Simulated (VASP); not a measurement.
Output of a VASP run:

### OSZICAR
```
       N       E                     dE             d eps       ncg     rms          rms(c)
DAV:   1     0.301189546553E+03    0.30119E+03   -0.17374E+04  4168   0.125E+03
DAV:   2    -0.130685698850E+02   -0.31426E+03   -0.30178E+03  3804   0.378E+02
DAV:   3    -0.304220968102E+02   -0.17354E+02   -0.16923E+02  4260   0.960E+01
DAV:   4    -0.307575968337E+02   -0.33550E+00   -0.33401E+00  4150   0.130E+01
DAV:   5    -0.307618909345E+02   -0.42941E-02   -0.42934E-02  4240   0.169E+00    0.185E+01
DAV:   6    -0.313353970843E+02   -0.57351E+00   -0.32886E+01  3954   0.603E+01    0.197E+01
DAV:   7    -0.282295285051E+02    0.31059E+01   -0.13947E+01  3894   0.420E+01    0.540E+00
DAV:   8    -0.282832840857E+02   -0.53756E-01   -0.86537E-01  3994   0.527E+00    0.279E+00
DAV:   9    -0.282700058255E+02    0.13278E-01   -0.12006E-01  4004   0.310E+00    0.105E+00
DAV:  10    -0.282717098153E+02   -0.17040E-02   -0.14136E-02  3978   0.899E-01    0.469E-01
DAV:  11    -0.282724242751E+02   -0.71446E-03   -0.32531E-03  4088   0.485E-01    0.140E-01
DAV:  12    -0.282724903792E+02   -0.66104E-04   -0.39295E-04  4422   0.155E-01    0.515E-02
DAV:  13    -0.282724813713E+02    0.90079E-05   -0.50467E-05  3984   0.456E-02    0.313E-02
DAV:  14    -0.282724890994E+02   -0.77281E-05   -0.23464E-05  4266   0.431E-02    0.609E-03
DAV:  15    -0.282724892272E+02   -0.12781E-06   -0.17319E-06  2844   0.886E-03
   1 F= -.28272489E+02 E0= -.28272779E+02  d E =-.282725E+02  mag=     5.5872
       N       E                     dE             d eps       ncg     rms          rms(c)
DAV:   1    -0.282805988419E+02   -0.81097E-02   -0.93926E-02  3912   0.366E+00    0.864E-01
DAV:   2    -0.282807101363E+02   -0.11129E-03   -0.81480E-02  3938   0.335E+00    0.100E+00
DAV:   3    -0.282726712921E+02    0.80388E-02   -0.19083E-02  3922   0.167E+00    0.126E-01
DAV:   4    -0.282725906695E+02    0.80623E-04   -0.91259E-04  3922   0.160E-01    0.874E-02
DAV:   5    -0.282725254357E+02    0.65234E-04   -0.32577E-04  4164   0.159E-01    0.222E-02
DAV:   6    -0.282725232286E+02    0.22070E-05   -0.99072E-06  3898   0.229E-02    0.135E-02
DAV:   7    -0.282725265933E+02   -0.33647E-05   -0.16151E-06  2608   0.968E-03    0.518E-03
DAV:   8    -0.282725279394E+02   -0.13461E-05   -0.26725E-07  2010   0.370E-03    0.131E-03
DAV:   9    -0.282725278112E+02    0.12827E-06   -0.33395E-08  1976   0.202E-03
   2 F= -.28272528E+02 E0= -.28272827E+02  d E =-.385840E-04  mag=     5.5952
```

### OUTCAR
```
------------------------ aborting loop because EDIFF is reached ----------------------------------------
  FORCE on cell =-STRESS in cart. coord.  units (eV):
  Direction    XX          YY          ZZ          XY          YZ          ZX
  --------------------------------------------------------------------------------------
  Total       -0.0502322     -0.0502322     -0.0608601      0.0000000      0.0000000      0.0000000
  in kB       -1.2716618     -1.2716614     -1.5407155      0.0000000      0.0000000      0.0000000
  external PRESSURE =      -1.3613462 kB  Pullay stress =       0.0000000 kB
  volume of cell :       63.29
      direct lattice vectors                 reciprocal lattice vectors
     1.823137603 -3.157766485  0.000000000     0.274252475 -0.158339764 -0.000000000
     1.823137603  3.157766485  0.000000000     0.274252475  0.158339764 -0.000000000
     0.000000000  0.000000000  5.496567682     0.000000000  0.000000000  0.181931718
 POSITION                                       TOTAL-FORCE (eV/Angst)
 -----------------------------------------------------------------------------------
      0.00000     -0.00000      2.74828        -0.000000     -0.000000     -0.000000
      0.00000     -0.00000      0.00000        -0.000000     -0.000000     -0.000000
      1.82314      1.05259      1.37414        -0.000000     -0.000000     -0.000000
      1.82314     -1.05259      4.12243         0.000000      0.000000      0.000000
 -----------------------------------------------------------------------------------
    total drift:                               -0.000000     -0.000000      0.000000
  FREE ENERGIE OF THE ION-ELECTRON SYSTEM (eV)
  ---------------------------------------------------
  free  energy   TOTEN  =       -28.2725278112 eV

  energy  without entropy=      -28.2734262466  energy(sigma->0) =      -28.27282729

 total charge

# of ion       s       p       d       tot
------------------------------------------
    1        0.294   6.270   5.122  11.685
    2        0.294   6.270   5.122  11.685
    3        1.216   1.539   0.063   2.818
    4        1.216   1.539   0.063   2.818
--------------------------------------------------
tot          3.020  15.617  10.369  29.006

 magnetization (x)

# of ion       s       p       d       tot
------------------------------------------
    1        0.031   0.024   2.812   2.867
    2        0.031   0.024   2.812   2.867
    3        0.001  -0.123   0.007  -0.116
    4        0.001  -0.123   0.007  -0.116
--------------------------------------------------
tot          0.065  -0.200   5.638   5.504

 reached required accuracy - stopping structural energy minimisation
```
(Selected blocks of OUTCAR.)

### POSCAR
```
MnAs
1
    1.8211265796    -3.1542832923     0.0000000000
    1.8211265796     3.1542832923    -0.0000000000
    0.0000000000     0.0000000000     5.4910535562
Mn As
2 2
Direct
  0.0000000000   0.0000000000   0.5000000000
  0.0000000000   0.0000000000   0.0000000000
  0.3333330000   0.6666670000   0.2500000000
  0.6666670000   0.3333330000   0.7500000000
```

Q: Reconstruct the remaining input files.

A: One answer among several that fit: the input of the run itself, PBE GGA, plane waves, VASP's PBE PAW potentials (set 64).

**INCAR**
```
SYSTEM = MnAs
PREC = Accurate
ENCUT = 400
EDIFF = 1E-6
NELM = 100
ALGO = Normal
LREAL = .FALSE.
LASPH = .TRUE.
ISMEAR = 1
SIGMA = 0.1
GGA = PE
LMAXMIX = 4
ISPIN = 2
MAGMOM = 3.6 3.6 0.0 0.0
LORBIT = 10
LWAVE = .FALSE.
LCHARG = .FALSE.
IBRION = 2
ISIF = 3
NSW = 60
EDIFFG = -0.02
```

**KPOINTS**
```
Automatic
0
gamma
  9 9 5
```

POTCAR, in this order: Mn_pv As (PBE.64 set). Program: vasp_std.

The moments were started parallel, and other spin orders were not tried in this run.

The compound is MnAs in the NiAs type structure. This run relaxes it. Symmetry was kept, so distortions that lower it aren't found. The start is the result of an earlier pass.
